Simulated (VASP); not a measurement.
# CaCdSBr2 (1T-CaBr2 under honeycomb CdS, AA) in VASP: notebook

Aim: see how the results for CaCdSBr2 (1T-CaBr2 under honeycomb CdS, AA) move with the level of theory and the settings. Levels: LDA, PBE, r2SCAN. Tasks: single point.

Everything below comes from runs of VASP 6.6.1. Logs are shortened: lines on timing, memory, paths and dates and some standing lists are left out, and cuts for length are marked.

## (1) The cell of the first run

The cell holds a slab with vacuum, 5 atoms: a = 4.231 Å, b = 4.231 Å, c = 24.530 Å, α = 90.00°, β = 90.00°, γ = 120.00°.

## (2) Single point, LDA

The input, INCAR:

```
PREC = Accurate
ENCUT = 520
EDIFF = 1E-6
ISMEAR = -1
SIGMA = 0.05
LREAL = False
LASPH = True
NELM = 100
ALGO = Normal
ISIF = 2
LWAVE = False
LCHARG = False
LDIPOL = True
IDIPOL = 3
DIPOL = 0.5 0.5 0.511
GGA = CA
NBANDS = 29
EFIELD = 0.1
```

The input, KPOINTS:

```
regular mesh
0
Gamma
  6 6 1
```

The input, POSCAR:

```
CaCdSBr2
1.0
    4.2312359836      0.0000000000      0.0000000000
   -2.1156179918      3.6643578512      0.0000000000
    0.0000000000      0.0000000000     24.5300488233
Br Ca S Cd
2 1 1 1
Direct
    0.6666666667      0.3333333333      0.3668969461
    0.3333333333      0.6666666667      0.4942588404
    0.0000000000      0.0000000000      0.4309357954
    0.6666666667      0.3333333333      0.6331030539
    0.3333333333      0.6666666667      0.6321686526
```

Potentials or basis: VASP PAW LDA potentials, release 64 (Br, Ca_sv, S, Cd).

Started as:

```bash
$ cat potpaw_LDA.64/Br/POTCAR potpaw_LDA.64/Ca_sv/POTCAR potpaw_LDA.64/S/POTCAR potpaw_LDA.64/Cd/POTCAR > POTCAR
$ mpirun -np 1 vasp_std > vasp.out
```

OUTCAR:

```text
PREC = Accurate
   ENCUT = 520
   EDIFF = 1E-6
   ISMEAR = -1
   LREAL = False
   LASPH = True
   NELM = 100
   ISIF = 2
   GGA = CA

 ion  position               nearest neighbor table
   1  0.667  0.333  0.367-   3 2.90   3 2.90   3 2.90
   2  0.333  0.667  0.494-   3 2.89   3 2.89   3 2.89
   3  0.000  0.000  0.431-   2 2.89   2 2.89   2 2.89   1 2.90   1 2.90   1 2.90
   4  0.667  0.333  0.633-   5 2.44   5 2.44   5 2.44
   5  0.333  0.667  0.632-   4 2.44   4 2.44   4 2.44

  LATTYP: Found a hexagonal cell.
 ALAT       =     4.2312359836
 C/A-ratio  =     5.7973719543

  Lattice vectors:

 A1 = (   4.2312359836,   0.0000000000,   0.0000000000)
 A2 = (  -2.1156179918,   3.6643578512,   0.0000000000)
 A3 = (   0.0000000000,   0.0000000000,  24.5300488233)

Analysis of symmetry for initial positions (statically):
=====================================================================
 Subroutine PRICEL returns:
 Original cell was already a primitive cell.

 Routine SETGRP: Setting up the symmetry group for a
 hexagonal supercell.

 Subroutine GETGRP returns: Found  6 space group operations
 (whereof  6 operations were pure point group operations)
 out of a pool of 24 trial point group operations.

The static configuration has the point symmetry C_3v.

Analysis of symmetry for dynamics (positions and initial velocities):
=====================================================================
 An external electric field (EFIELD) may reduce the allowed symmetry operations
 Subroutine PRICEL returns:
 Original cell was already a primitive cell.

 Routine SETGRP: Setting up the symmetry group for a
 hexagonal supercell.

 Subroutine GETGRP returns: Found  6 space group operations
 (whereof  6 operations were pure point group operations)
 out of a pool of 24 trial point group operations.

The dynamic configuration has the point symmetry C_3v.

 Subroutine INISYM returns: Found  6 space group operations
 (whereof  6 operations are pure point group operations),
 and found     1 'primitive' translations

----------------------------------------------------------------------------------------

                                     Primitive cell

  volume of cell :     380.3326

  direct lattice vectors                    reciprocal lattice vectors
     4.231235984  0.000000000  0.000000000     0.236337563  0.136449556  0.000000000
    -2.115617992  3.664357851  0.000000000     0.000000000  0.272899111  0.000000000
     0.000000000  0.000000000 24.530048823     0.000000000  0.000000000  0.040766327

  length of vectors
     4.231235984  4.231235984 24.530048823     0.272899111  0.272899111  0.040766327

  position of ions in fractional coordinates (direct lattice)
     0.666666667  0.333333333  0.366896946
     0.333333333  0.666666667  0.494258840
     0.000000000  0.000000000  0.430935795
     0.666666667  0.333333333  0.633103054
     0.333333333  0.666666667  0.632168653

  ion indices of the primitive-cell ions
   primitive index   ion index
                 1           1
                 2           2
                 3           3
                 4           4
                 5           5

----------------------------------------------------------------------------------------

 KPOINTS: regular mesh

Automatic generation of k-mesh.
 Grid dimensions read from file:
 generate k-points for:    6    6    1

 Generating k-lattice:

  Cartesian coordinates                     Fractional coordinates (reciprocal lattice)
     0.039389594  0.022741593  0.000000000     0.166666667 -0.000000000  0.000000000
     0.000000000  0.045483185  0.000000000     0.000000000  0.166666667  0.000000000
     0.000000000  0.000000000  0.040766327     0.000000000  0.000000000  1.000000000

  Length of vectors
     0.045483185  0.045483185  0.040766327

  Shift w.r.t. Gamma in fractional coordinates (k-lattice)
     0.000000000  0.000000000  0.000000000

 Subroutine IBZKPT returns following result:
 ===========================================

 Found      7 irreducible k-points:

 Following reciprocal coordinates:
            Coordinates               Weight
  0.000000  0.000000  0.000000      1.000000
  0.166667  0.000000  0.000000      6.000000
  0.333333  0.000000  0.000000      6.000000
  0.500000  0.000000  0.000000      3.000000
  0.166667  0.166667  0.000000      6.000000
  0.333333  0.166667  0.000000     12.000000
  0.333333  0.333333  0.000000      2.000000
   k-points           NKPTS =      7   k-points in BZ     NKDIM =      7   number of bands    NBANDS=     29
   number of dos      NEDOS =    301   number of ions     NIONS =      5
   total plane-waves  NPLWV = 196608
   dimension x,y,z NGX =    32 NGY =   32 NGZ =  192
   dimension x,y,z NGXF=    64 NGYF=   64 NGZF=  384
   ions per type =               2   1   1   1
   NGX,Y,Z   is equivalent  to a cutoff of  12.57, 12.57, 13.01 a.u.
   NGXF,Y,Z  is equivalent  to a cutoff of  25.15, 25.15, 26.02 a.u.
 SYSTEM =  unknown system
   PREC   = accura    normal or accurate (medium, high low for compatibility)
   ISTART =      0    job   : 0-new  1-cont  2-samecut
   ICHARG =      2    charge: 1-file 2-atom 10-const
   ISPIN  =      1    spin polarized calculation?
   LNONCOLLINEAR =      F non collinear calculations
   LSORBIT =      F    spin-orbit coupling
   LASPH  =      T    aspherical Exc in radial PAW
   ENCUT  =  520.0 eV  38.22 Ry    6.18 a.u.   7.87  7.87 45.61*2*pi/ulx,y,z
   NELM   =    100;   NELMIN=  2; NELMDL= -5     # of ELM steps
   EDIFF  = 0.1E-05   stopping-criterion for ELM
   LREAL  =      F    real-space projection
   EDIFFG = 0.1E-04   stopping-criterion for IOM
   NSW    =      0    number of steps for IOM
   IBRION =     -1    ionic relax: 0-MD 1-quasi-New 2-CG
   NFREE  =      0    steps in history (QN), initial steepest desc. (CG)
   ISIF   =      2    stress and relaxation
   ISYM   =      2    0-nonsym 1-usesym 2-fastsym
   POTIM  = 0.5000    time-step for ionic-motion
   TEBEG  =    0.0;   TEEND  =   0.0 temperature during run
   PSTRESS=    0.0 pullay stress
   NELECT =      42.0000    total number of electrons
   NUPDOWN=      -1.0000    fix difference up-down
   EMIN   =  10.00;   EMAX   =-10.00  energy-range for DOS
   EFERMI =   0.00;   METHOD = LEGACY
   ISMEAR =    -1;   SIGMA  =   0.05  broadening in eV -4-tet -1-fermi 0-gaus
   EFERMI_NEDOS =   21; number of points for ismear=-14 and -15
   IALGO  =     38    algorithm
   IMIX   =      4    mixing-type and parameters
     AMIX     =   0.40;   BMIX     =  1.00
     AMIX_MAG =   1.60;   BMIX_MAG =  1.00
  volume/ion in A,a.u.               =      76.07       513.32
  Fermi-wavevector in a.u.,A,eV,Ry     =   0.785423  1.484234  8.393281  0.616889
  Thomas-Fermi vector in A             =   1.889755
   LORBIT       =      0    0 simple, 1 ext, 2 COOP (PROOUT), +10 PAW based schemes
   GGA     = CA    functional components
   LHFCALC =     F    Hartree Fock is set to
   AEXX    =    0.0000 exact exchange contribution
   IVDW    =     0    specifies the selected vdW correction
   LEPSILON=     F    determine dielectric tensor
   LRPA    =     F    only Hartree local field effects (RPA)
 non-spin polarized calculation
  energy-cutoff  :      520.00
  volume of cell :      380.33
 maximum number of plane-waves:     10284
 NGX is ok and might be reduce to    32
   NGX = 15   NGY = 15   NGZ = 91

 dipolmoment           0.000000      0.000000     -0.000013 electrons x Angstroem

 number of electron      42.0000000 magnetization

 dipolmoment           0.000000      0.000000      0.102122 electrons x Angstroem

 Free energy of the ion-electron system (eV)
  ---------------------------------------------------
  ext. energy  EPLUGINS =         0.00000000
  ---------------------------------------------------
  free energy    TOTEN  =       -19.29821751 eV

  energy without entropy =      -19.29821748  energy(sigma->0) =      -19.29821750

 E-fermi :  -2.4442     XC(G=0):  -3.8325

 val. band max:       -3.2402818099   @ k =   0.0000   0.0000   0.0000
 cond. band min:      -1.6917551159   @ k =   0.0000   0.0000   0.0000
 fundamental gap:      1.5485266940
 Fermi energy:        -2.4441709091

 k-point     1 :       0.0000    0.0000    0.0000
  band No.  band energies     occupation
      1     -43.4418      2.00000
      2     -24.8010      2.00000
      3     -24.7341      2.00000
      4     -24.7341      2.00000
      5     -18.1469      2.00000
      6     -17.7701      2.00000
[... 21 lines left out ...]
     28       1.6897      0.00000
     29       1.6897      0.00000

 k-point     2 :       0.1667    0.0000    0.0000
  band No.  band energies     occupation
      1     -43.4407      2.00000
      2     -24.7931      2.00000
      3     -24.7589      2.00000
      4     -24.7383      2.00000
      5     -18.0733      2.00000
      6     -17.7721      2.00000
[... 21 lines left out ...]
     28       1.7146      0.00000
     29       2.1728      0.00000

 k-point     3 :       0.3333    0.0000    0.0000
  band No.  band energies     occupation
      1     -43.4384      2.00000
      2     -24.8097      2.00000
      3     -24.7751      2.00000
      4     -24.7468      2.00000
      5     -17.9400      2.00000
      6     -17.7595      2.00000
[... 21 lines left out ...]
     28       1.8836      0.00000
     29       2.2298      0.00000

 k-point     4 :       0.5000    0.0000    0.0000
  band No.  band energies     occupation
      1     -43.4372      2.00000
      2     -24.8335      2.00000
      3     -24.7671      2.00000
      4     -24.7510      2.00000
      5     -17.8944      2.00000
      6     -17.7304      2.00000
[... 21 lines left out ...]
     28       2.0232      0.00000
     29       2.3619      0.00000

 k-point     5 :       0.1667    0.1667    0.0000
  band No.  band energies     occupation
      1     -43.4390      2.00000
      2     -24.7910      2.00000
      3     -24.7815      2.00000
      4     -24.7490      2.00000
      5     -17.9687      2.00000
      6     -17.7677      2.00000
[... 21 lines left out ...]
     28       1.8979      0.00000
     29       2.5133      0.00000

 k-point     6 :       0.3333    0.1667    0.0000
  band No.  band energies     occupation
      1     -43.4372      2.00000
      2     -24.8192      2.00000
      3     -24.7699      2.00000
      4     -24.7629      2.00000
      5     -17.8882      2.00000
      6     -17.7369      2.00000
[... 21 lines left out ...]
     28       2.1411      0.00000
     29       2.8567      0.00000

 k-point     7 :       0.3333    0.3333    0.0000
  band No.  band energies     occupation
      1     -43.4367      2.00000
      2     -24.7998      2.00000
      3     -24.7980      2.00000
      4     -24.7646      2.00000
      5     -17.8664      2.00000
      6     -17.7211      2.00000
[... 21 lines left out ...]
     28       2.2528      0.00000
     29       3.3593      0.00000

------------------------ aborting loop because EDIFF is reached ----------------------------------------

 vacuum level on the upper side and lower side of the slab       (xc-potential included)        -0.768         0.467

  FORCE on cell =-STRESS in cart. coord.  units (eV):
  Direction    XX          YY          ZZ          XY          YZ          ZX
  --------------------------------------------------------------------------------------
  -------------------------------------------------------------------------------------
  Total       -2.4025002     -2.4025002     -1.2636068     -0.0000000      0.0000000     -0.0000000
  in kB      -10.1206983    -10.1206983     -5.3230310     -0.0000000      0.0000000     -0.0000000
  external PRESSURE =      -8.5214759 kB  Pullay stress =       0.0000000 kB

 VOLUME and BASIS-vectors are now :
 -----------------------------------------------------------------------------
  energy-cutoff  :      520.00
  volume of cell :      380.33
      direct lattice vectors                 reciprocal lattice vectors
     4.231235984  0.000000000  0.000000000     0.236337563  0.136449556  0.000000000
    -2.115617992  3.664357851  0.000000000     0.000000000  0.272899111  0.000000000
     0.000000000  0.000000000 24.530048823     0.000000000  0.000000000  0.040766327

 POSITION                                       TOTAL-FORCE (eV/Angst)
 -----------------------------------------------------------------------------------
      2.11562      1.22145      9.00000        -0.000000     -0.000000      0.336224
     -0.00000      2.44291     12.12419         0.000000     -0.000000     -0.159564
      0.00000      0.00000     10.57088         0.000000     -0.000000     -0.082828
      2.11562      1.22145     15.53005         0.000000     -0.000000      0.008912
     -0.00000      2.44291     15.50713        -0.000000      0.000000     -0.102744
 -----------------------------------------------------------------------------------
    total drift:                                0.000000     -0.000000     -0.000593

  FREE ENERGIE OF THE ION-ELECTRON SYSTEM (eV)
  ---------------------------------------------------
  free  energy   TOTEN  =       -19.2982175093 eV

  energy  without entropy=      -19.2982174822  energy(sigma->0) =      -19.29821750

 vacuum level on the upper side and lower side of the slab         1.974         3.187
```

It took 91 s on 1 thread of Intel Xeon Platinum 8488C (Sapphire Rapids), shared host; peak memory 0.42 GiB.

Results:

```yaml
Free_energy: -19.2982 eV
Largest_force: 0.336 eV/Å
Band_gap_on_the_k_mesh: 1.55 eV, direct
```

Forces on the atoms (eV/Å):
```
Br   0.000  0.000  0.336
Br   0.000  0.000 -0.160
Ca   0.000  0.000 -0.083
S    0.000  0.000  0.009
Cd   0.000  0.000 -0.103
```

## (3) Single point, PBE

The input, INCAR:

```
ALGO = Normal ; DIPOL = 0.5 0.5 0.511
EDIFF = 1E-7 ; EFIELD = 0.1
ENCUT = 520 ; GGA = PE
IDIPOL = 3 ; ISIF = 2
ISMEAR = -1 ; LASPH = T
LCHARG = T ; LDIPOL = T
LELF = T ; LREAL = F
LVACPOTAV = T ; LVHAR = T
LWAVE = F ; NBANDS = 29
NELM = 100 ; PREC = Accurate
SIGMA = 0.05
```

The input, KPOINTS:

```
k-points
0
Gamma
  6 6 1
```

POSCAR is that of step 2.

Potentials or basis: VASP PAW PBE potentials, release 64 (Br, Ca_sv, S, Cd).

Started as:

```bash
$ cat potpaw_PBE.64/Br/POTCAR potpaw_PBE.64/Ca_sv/POTCAR potpaw_PBE.64/S/POTCAR potpaw_PBE.64/Cd/POTCAR > POTCAR
$ mpirun -np 1 vasp_std > vasp.out
```

Wall time 1.9 min (1 thread of Intel Xeon Platinum 8488C (Sapphire Rapids), shared host); peak memory 0.5 GiB.

The run converged. Its results:

```
Free energy            : -17.0331 eV
Largest force          : 0.099 eV/Å
Band gap on the k mesh : 1.75 eV, direct
```

Forces in eV/Å, atoms in the order of the input:
```
Br   0.000  0.000 -0.058
Br   0.000  0.000  0.029
Ca   0.000  0.000 -0.099
S    0.000  0.000  0.091
Cd   0.000  0.000  0.037
```

Levels at points of the mesh, in eV from the valence-band top:
```csv
k point,band 18,band 19,band 20,band 21,band 22,band 23,band 24,band 25
"(0.00, 0.00, 0.00)",-2.16,-1.07,0.00,0.00,1.75,3.35,3.60,3.60
"(0.50, 0.00, 0.00)",-2.67,-2.63,-1.35,-0.27,2.81,3.85,4.47,4.56
```

## (4) Single point, r2SCAN

POSCAR is that of step 3.

The input, INCAR.step1:

```
SYSTEM = CaCdSBr2
PREC = Accurate ; ENCUT = 520
ISMEAR = -1 ; SIGMA = 0.05
LREAL = .False. ; LASPH = .True.
NELM = 80 ; LDIPOL = .True.
IDIPOL = 3 ; DIPOL = 0.5 0.5 0.511
NBANDS = 29 ; EFIELD = 0.1
GGA = PE ; ALGO = Normal
EDIFF = 1E-4 ; LWAVE = .True.
LCHARG = .False.
```

The input, INCAR.step2:

```
SYSTEM = CaCdSBr2
PREC = Accurate ; ENCUT = 520
EDIFF = 1E-6 ; ISMEAR = -1
SIGMA = 0.05 ; LREAL = .False.
LASPH = .True. ; NELM = 80
ALGO = Normal ; ISIF = 2
LWAVE = .False. ; LCHARG = .False.
LDIPOL = .True. ; IDIPOL = 3
DIPOL = 0.5 0.5 0.511 ; METAGGA = R2SCAN
LMIXTAU = .True. ; NBANDS = 29
EFIELD = 0.1 ; ISTART = 1
```

The input, KPOINTS:

```
Automatic mesh
0
Gamma
  6 6 1
  0 0 0
```

Started as:

```bash
$ cat potpaw_PBE.64/Br/POTCAR potpaw_PBE.64/Ca_sv/POTCAR potpaw_PBE.64/S/POTCAR potpaw_PBE.64/Cd/POTCAR > POTCAR
$ cp INCAR.step1 INCAR
$ mpirun -np 1 vasp_std > vasp.out
$ cp INCAR.step2 INCAR
$ mpirun -np 1 vasp_std > vasp.out
```

Run time: 4.8 min. Hardware: 1 thread of Intel Xeon Platinum 8488C (Sapphire Rapids), shared host; peak memory 0.56 GiB.

The run converged. Its results:

```yaml
Free_energy: -69.5483 eV
Largest_force: 0.094 eV/Å
Band_gap_on_the_k_mesh: 2.21 eV, direct
```

Forces in eV/Å, atoms in the order of the input:
```
Br   0.000  0.000  0.017
Br   0.000  0.000  0.035
Ca   0.000  0.000 -0.094
S    0.000  0.000  0.063
Cd   0.000  0.000 -0.021
```

Levels at points of the mesh, in eV from the valence-band top:
```
           k point  band 17  band 18  band 19  band 20  band 21  band 22  band 23  band 24  band 25  band 26
(0.00, 0.00, 0.00)    -2.40    -2.40    -1.15     0.00     0.00     2.21     3.84     3.97     3.97     4.60
(0.50, 0.00, 0.00)    -2.95    -2.89    -2.86    -1.39    -0.32     3.14     4.27     4.87     4.99     5.08
```

Caveat: the PAW data sets were made with another functional, which shifts forces and pressure a little.

## (5) The runs side by side

| level | potentials or basis | gap on the mesh (eV) | largest force (eV/Å) |
| --- | --- | --- | --- |
| LDA | VASP PAW LDA potentials, release 64 (Br, Ca_sv, S, Cd) | 1.55 | 0.34 |
| PBE | VASP PAW PBE potentials, release 64 (Br, Ca_sv, S, Cd) | 1.75 | 0.10 |
| r2SCAN | VASP PAW PBE potentials, release 64 (Br, Ca_sv, S, Cd) | 2.21 | 0.09 |

Alike in all rows: task single point; no spin polarisation; cell as given; k mesh 6 × 6 × 1; cutoff (eV) 520; smearing fermi-dirac 0.05 eV.

Caveats: the PAW data sets were made with another functional, which shifts forces and pressure a little (some runs).

Absolute energies hang on the potentials; compare differences alone.
